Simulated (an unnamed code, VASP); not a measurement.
# Pd3Pt2 (Pt-Pd-Pd-Pd-Pt stack, (111) layers) in two plane-wave programs, part 2 of 3

Wanted: the spread between two codes on one cell, functional and k mesh. The cell is taken from a series of runs on this material, whose earlier steps may have relaxed, scaled, displaced or heated it; both programs get it as it stands.

VASP 6.6.1 and the unnamed code.

So far: Starting point; VASP: zone-centre phonons, LDA.

## 2. VASP: zone-centre phonons, LDA (continued)

Level of this step: LDA; plane waves and PAW (Pt, Pd) (VASP).

Parts of OUTCAR (step 2):

```text
ion  position               nearest neighbor table
   1  1.000  0.000  0.131-   3 2.75   3 2.75   3 2.75
   2  0.333  0.667  0.347-   5 2.75   5 2.75   5 2.75
   3  0.333  0.667  0.186-   4 2.71   4 2.71   4 2.71   1 2.75   1 2.75   1 2.75
   4  0.667  0.333  0.239-   3 2.71   3 2.71   3 2.71   5 2.71   5 2.71   5 2.71
   5  1.000  0.000  0.293-   4 2.71   4 2.71   4 2.71   2 2.75   2 2.75   2 2.75

  LATTYP: Found a hexagonal cell.
 ALAT       =     2.6748745994
 C/A-ratio  =    15.6146160529

 Subroutine GETGRP returns: Found 12 space group operations
 (whereof  6 operations were pure point group operations)

The static configuration has the point symmetry C_3v.
 The point group associated with its full space group is D_3d.

 Found     12 irreducible k-points:

   k-points           NKPTS =     12   k-points in BZ     NKDIM =     12   number of bands    NBANDS=     31

   dimension x,y,z NGX =    20 NGY =   20 NGZ =  320
   dimension x,y,z NGXF=    40 NGYF=   40 NGZF=  640

   ENCUT  =  500.0 eV  36.75 Ry    6.06 a.u.   4.88  4.88 76.15*2*pi/ulx,y,z

   NELECT =      50.0000    total number of electrons

 k-points in reciprocal lattice and weights: Automatic mesh
   0.00000000  0.00000000  0.00000000       0.012
   0.11111111 -0.00000000  0.00000000       0.074
   0.22222222 -0.00000000  0.00000000       0.074
   0.33333333 -0.00000000  0.00000000       0.074
   0.44444444 -0.00000000  0.00000000       0.074
   0.11111111  0.11111111  0.00000000       0.074
   0.22222222  0.11111111  0.00000000       0.148
   0.33333333  0.11111111  0.00000000       0.148
   0.44444444  0.11111111  0.00000000       0.074
   0.22222222  0.22222222  0.00000000       0.074
   0.33333333  0.22222222  0.00000000       0.148
   0.33333333  0.33333333  0.00000000       0.025

 average (electrostatic) potential at core
       1 -75.0336       2 -75.0335       3 -82.0866       4 -82.0742       5 -82.0866

  Total        0.4291096      0.4291096     -0.1254348      0.0000000      0.0000000     -0.0000000
  in kB        2.6564803      2.6564803     -0.7765267      0.0000000      0.0000000     -0.0000000
  external PRESSURE =       1.5121447 kB  Pullay stress =       0.0000000 kB

  energy-cutoff  :      500.00
  volume of cell :      258.80
      direct lattice vectors                 reciprocal lattice vectors
     2.674874599 -0.000002807  0.000000000     0.373849528  0.215841602  0.000000000
    -1.337434868  2.316510759  0.000000000     0.000000453  0.431683989  0.000000000
     0.000000000  0.000000000 41.767139859     0.000000000  0.000000000  0.023942267

 POSITION                                       TOTAL-FORCE (eV/Angst)
 -----------------------------------------------------------------------------------
      2.67487     -0.00000      5.48262        -0.000000     -0.000000      0.025055
      0.00000      1.54434     14.50095         0.000000      0.000000     -0.025055
      0.00000      1.54434      7.76033         0.000000      0.000000     -0.028879
      1.33744      0.77217      9.99178        -0.000000     -0.000000     -0.000000
      2.67487     -0.00000     12.22324        -0.000000     -0.000000      0.028879
 -----------------------------------------------------------------------------------
    total drift:                                0.000000      0.000000      0.000196

 Eigenvectors and eigenvalues of the dynamical matrix
 ----------------------------------------------------

   1 f  =    6.954234 THz    43.694740 2PiTHz  231.968275 cm-1    28.760388 meV
             X         Y         Z           dx          dy          dz
      2.674875 -0.000003  5.482619     0.000000    0.000000   -0.143228
      0.000002  1.544340 14.500951     0.000000    0.000000   -0.143228
      0.000002  1.544340  7.760331    -0.000000   -0.000000    0.518477
      1.337438  0.772168  9.991785     0.000000    0.000000   -0.649102
      2.674875 -0.000003 12.223239    -0.000000   -0.000000    0.518477

   2 f  =    5.647232 THz    35.482604 2PiTHz  188.371378 cm-1    23.355064 meV
             X         Y         Z           dx          dy          dz
      2.674875 -0.000003  5.482619     0.000000    0.000000   -0.288493
      0.000002  1.544340 14.500951     0.000000    0.000000    0.288493
      0.000002  1.544340  7.760331    -0.000000   -0.000000    0.645579
      1.337438  0.772168  9.991785     0.000000    0.000000    0.000000
      2.674875 -0.000003 12.223239    -0.000000   -0.000000   -0.645579

   3 f  =    3.903538 THz    24.526656 2PiTHz  130.208028 cm-1    16.143731 meV
             X         Y         Z           dx          dy          dz
      2.674875 -0.000003  5.482619    -0.000000    0.000000   -0.451597
      0.000002  1.544340 14.500951    -0.000000    0.000000   -0.451597
      0.000002  1.544340  7.760331     0.000000   -0.000000    0.285366
      1.337438  0.772168  9.991785    -0.000000    0.000000    0.655174
      2.674875 -0.000003 12.223239     0.000000    0.000000    0.285366

   4 f  =    3.160149 THz    19.855801 2PiTHz  105.411219 cm-1    13.069320 meV
             X         Y         Z           dx          dy          dz
      2.674875 -0.000003  5.482619     0.124472    0.006274   -0.000000
      0.000002  1.544340 14.500951     0.124472    0.006274   -0.000000
      0.000002  1.544340  7.760331    -0.505648   -0.025489    0.000000
      1.337438  0.772168  9.991785     0.674625    0.034007    0.000000
      2.674875 -0.000003 12.223239    -0.505648   -0.025489    0.000000

   5 f  =    3.160149 THz    19.855801 2PiTHz  105.411219 cm-1    13.069320 meV
             X         Y         Z           dx          dy          dz
      2.674875 -0.000003  5.482619     0.006274   -0.124472   -0.000000
      0.000002  1.544340 14.500951     0.006274   -0.124472    0.000000
      0.000002  1.544340  7.760331    -0.025489    0.505648   -0.000000
      1.337438  0.772168  9.991785     0.034007   -0.674625   -0.000000
      2.674875 -0.000003 12.223239    -0.025489    0.505648    0.000000

   6 f  =    2.321027 THz    14.583445 2PiTHz   77.421140 cm-1     9.598994 meV
             X         Y         Z           dx          dy          dz
      2.674875 -0.000003  5.482619    -0.244754   -0.012337   -0.000000
      0.000002  1.544340 14.500951     0.244754    0.012337    0.000000
      0.000002  1.544340  7.760331     0.662441    0.033392   -0.000000
      1.337438  0.772168  9.991785     0.000000   -0.000000    0.000000
      2.674875 -0.000003 12.223239    -0.662441   -0.033392    0.000000

   7 f  =    2.321027 THz    14.583445 2PiTHz   77.421140 cm-1     9.598994 meV
             X         Y         Z           dx          dy          dz
      2.674875 -0.000003  5.482619    -0.012337    0.244754   -0.000000
      0.000002  1.544340 14.500951     0.012337   -0.244754    0.000000
      0.000002  1.544340  7.760331     0.033392   -0.662441   -0.000000
      1.337438  0.772168  9.991785     0.000000   -0.000000   -0.000000
      2.674875 -0.000003 12.223239    -0.033392    0.662441    0.000000

   8 f  =    1.761066 THz    11.065105 2PiTHz   58.742843 cm-1     7.283181 meV
             X         Y         Z           dx          dy          dz
      2.674875 -0.000003  5.482619     0.000000   -0.000000   -0.645579
      0.000002  1.544340 14.500951    -0.000000    0.000000    0.645579
      0.000002  1.544340  7.760331    -0.000000    0.000000   -0.288493
      1.337438  0.772168  9.991785    -0.000000    0.000000    0.000000
      2.674875 -0.000003 12.223239     0.000000   -0.000000    0.288493

   9 f  =    1.154786 THz     7.255734 2PiTHz   38.519515 cm-1     4.775809 meV
             X         Y         Z           dx          dy          dz
      2.674875 -0.000003  5.482619    -0.457031   -0.023030   -0.000000
      0.000002  1.544340 14.500951    -0.457031   -0.023030    0.000000
      0.000002  1.544340  7.760331     0.305633    0.015401   -0.000000
      1.337438  0.772168  9.991785     0.626809    0.031585   -0.000000
      2.674875 -0.000003 12.223239     0.305633    0.015401    0.000000

  10 f  =    1.154786 THz     7.255734 2PiTHz   38.519515 cm-1     4.775809 meV
             X         Y         Z           dx          dy          dz
      2.674875 -0.000003  5.482619    -0.023030    0.457031   -0.000000
      0.000002  1.544340 14.500951    -0.023030    0.457031    0.000000
      0.000002  1.544340  7.760331     0.015401   -0.305633   -0.000000
      1.337438  0.772168  9.991785     0.031585   -0.626809   -0.000000
      2.674875 -0.000003 12.223239     0.015401   -0.305633   -0.000000

  11 f  =    0.523089 THz     3.286662 2PiTHz   17.448355 cm-1     2.163319 meV
             X         Y         Z           dx          dy          dz
      2.674875 -0.000003  5.482619    -0.662439   -0.033435   -0.000000
      0.000002  1.544340 14.500951     0.662439    0.033435   -0.000000
      0.000002  1.544340  7.760331    -0.244753   -0.012353   -0.000000
      1.337438  0.772168  9.991785    -0.000000   -0.000000   -0.000000
      2.674875 -0.000003 12.223239     0.244753    0.012353   -0.000000

  12 f  =    0.523089 THz     3.286662 2PiTHz   17.448355 cm-1     2.163319 meV
             X         Y         Z           dx          dy          dz
      2.674875 -0.000003  5.482619     0.033435   -0.662439    0.000000
      0.000002  1.544340 14.500951    -0.033435    0.662439    0.000000
      0.000002  1.544340  7.760331     0.012353   -0.244753    0.000000
      1.337438  0.772168  9.991785     0.000000   -0.000000    0.000000
      2.674875 -0.000003 12.223239    -0.012353    0.244753    0.000000

  13 f/i=    0.000518 THz     0.003253 2PiTHz    0.017271 cm-1     0.002141 meV
             X         Y         Z           dx          dy          dz
      2.674875 -0.000003  5.482619    -0.027920    0.523718    0.000000
      0.000002  1.544340 14.500951    -0.027920    0.523718    0.000000
      0.000002  1.544340  7.760331    -0.020620    0.386777    0.000000
      1.337438  0.772168  9.991785    -0.020607    0.386540    0.000000
      2.674875 -0.000003 12.223239    -0.020620    0.386777    0.000000

  14 f/i=    0.000518 THz     0.003253 2PiTHz    0.017271 cm-1     0.002141 meV
             X         Y         Z           dx          dy          dz
      2.674875 -0.000003  5.482619    -0.523718   -0.027920    0.000000
      0.000002  1.544340 14.500951    -0.523718   -0.027920    0.000000
      0.000002  1.544340  7.760331    -0.386777   -0.020620    0.000000
      1.337438  0.772168  9.991785    -0.386540   -0.020607    0.000000
      2.674875 -0.000003 12.223239    -0.386777   -0.020620    0.000000

  15 f/i=    0.004610 THz     0.028967 2PiTHz    0.153784 cm-1     0.019067 meV
             X         Y         Z           dx          dy          dz
      2.674875 -0.000003  5.482619    -0.000000    0.000000   -0.524925
      0.000002  1.544340 14.500951    -0.000000    0.000000   -0.524925
      0.000002  1.544340  7.760331    -0.000000    0.000000   -0.386972
      1.337438  0.772168  9.991785    -0.000000    0.000000   -0.386540
      2.674875 -0.000003 12.223239    -0.000000    0.000000   -0.386972

 ELASTIC MODULI CONTR FROM IONIC RELAXATION (kBar)
 Direction    XX          YY          ZZ          XY          YZ          ZX
 --------------------------------------------------------------------------------
 XX        -271.2846   -234.7560   -430.3835     -0.0000     23.2884     -0.0000
 YY        -234.7560   -271.2846   -430.3835     -0.0000    -23.2884      0.0000
 ZZ        -430.3835   -430.3835   -737.1238     -0.0000      0.0000      0.0000
 XY          -0.0000     -0.0000     -0.0000    -18.2643     -0.0001     -8.3623
 YZ          23.2884    -23.2884      0.0000     -0.0001    -29.6950      0.0000
 ZX          -0.0000      0.0000      0.0000     -8.3623      0.0000     -9.9122
 --------------------------------------------------------------------------------
```

[end of part 2 of 3]

[Lines on the potential files, build, host, timing and source positions are cut from VASP's logs without a mark.]

[Logs are printed without paths, hosts, clocks, repeated set-up lines and the standing remarks that a program may print on its own settings, such as how far it seeks lower states.]

[Hosts, paths, dates, database ids (printed as entryN), source tags and the programs' standing remarks are cut or masked in the printed files.]

[VASP runs that did not converge can be left out without a line of their own.]
